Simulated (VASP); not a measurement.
VASP runs on PRu (space group Pnma) share one base input (PBEsol GGA, plane waves, VASP's PBE PAW potentials (set 64)) and change the settings named in each case.

### INCAR
```
ALGO = Normal
EDIFF = 1E-6
ENCUT = 300
GGA = PS
ISIF = 2
ISMEAR = -1
LASPH = .True.
LCHARG = .False.
LMAXMIX = 4
LREAL = .False.
LWAVE = .False.
NELM = 100
PREC = Accurate
SIGMA = 0.1
SYSTEM = PRu
```

### KPOINTS
```
Regular mesh
0
Gamma
 3 5 3
```

File POSCAR:
```
PRu
1
    5.5333900000     0.0000000000     0.0000000000
    0.0000000000     3.1849300000     0.0000000000
    0.0000000000     0.0000000000     6.1312600000
P Ru
4 4
Direct
  0.6897100000   0.2500000000   0.0658600000
  0.3102900000   0.7500000000   0.9341400000
  0.8102900000   0.7500000000   0.5658600000
  0.1897100000   0.2500000000   0.4341400000
  0.4860600000   0.2500000000   0.7071200000
  0.5139400000   0.7500000000   0.2928800000
  0.0139400000   0.7500000000   0.2071200000
  0.9860600000   0.2500000000   0.7928800000
```

POTCAR, in this order: P Ru_pv (PBE.64 set). Program: vasp_std.

| change | E(σ→0) (eV/atom) | pressure (GPa) | −TS (eV) |
|---|---|---|---|
| base run | -8.5995 | -4.86 | -0.1270 |
| GGA removed, POTCAR P Ru_pv (LDA.64 set) | -8.9969 | ___ | ___ |
| GGA_COMPAT = .FALSE., LNONCOLLINEAR = .TRUE., LSORBIT = .TRUE., MAGMOM = 0.0 0.0 0.0 0.0 0.0 0.0 0.0 0.0 0.0 0.0 0.0 0.0 0.0 0.0 0.0 0.0 0.0 0.0 0.0 0.0 0.0 0.0 0.0 0.0, program vasp_ncl | -8.6637 | ___ | ___ |
| KPOINTS 1×2×1 Γ-centred mesh | -8.4055 | -0.19 | -0.2380 |

Q: Complete the blanks.

A: 
- GGA_COMPAT = .FALSE., LNONCOLLINEAR = .TRUE., LSORBIT = .TRUE., MAGMOM = 0.0 0.0 0.0 0.0 0.0 0.0 0.0 0.0 0.0 0.0 0.0 0.0 0.0 0.0 0.0 0.0 0.0 0.0 0.0 0.0 0.0 0.0 0.0 0.0, program vasp_ncl, pressure (GPa): -4.75
- GGA_COMPAT = .FALSE., LNONCOLLINEAR = .TRUE., LSORBIT = .TRUE., MAGMOM = 0.0 0.0 0.0 0.0 0.0 0.0 0.0 0.0 0.0 0.0 0.0 0.0 0.0 0.0 0.0 0.0 0.0 0.0 0.0 0.0 0.0 0.0 0.0 0.0, program vasp_ncl, −TS (eV): -0.1267
- GGA removed, POTCAR P Ru_pv (LDA.64 set), pressure (GPa): -8.52
- GGA removed, POTCAR P Ru_pv (LDA.64 set), −TS (eV): -0.1284

Energies of different potentials or functionals have different zeros.  At 300 eV the pressure can carry a Pulay error.

Left out are runs that ran out of time, are held back, or changed the cell or the kind of run, fixed moments of cells without a moment, rows past the twelfth, gaps on odd meshes, pressures of charged cells and columns that move by less than the noise.

The structure comes from a computed database's PRu entry (Pnma); how it stands against other phases isn't given here. The cell was not relaxed at this level.
